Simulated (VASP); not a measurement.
Consider the following.

```xyz
2
Lattice="1.7439 -3.0821 0.0000 1.7439 3.0821 0.0000 0.0000 0.0000 5.5223" Properties=species:S:1:pos:R:3 pbc="T T T"
Tm     1.7439     1.0274     1.3806
Tm     1.7439    -1.0274     4.1417
```

All values below come from PBE GGA, VASP's PBE PAW potentials (set 64) (plane waves; VASP). Settings: 480 eV cut-off, 12×12×6 Γ-centred mesh, first-order Methfessel-Paxton smearing of 0.10 eV, potentials Tm_3.

The 4f electrons are frozen in the core of the lanthanide potential, so 4f levels, which can set the real gap, and their magnetism are missing.

Q: Give the stress tensor in GPa (positive for a compressed cell).

A: 
```
2.13  0.00  0.00
0.00  0.61  0.00
0.00  0.00  0.46
```
The pressure is its mean diagonal, 1.07 GPa.

The compound is Tm in the hcp structure. This cell was strained or had an atom moved on purpose.
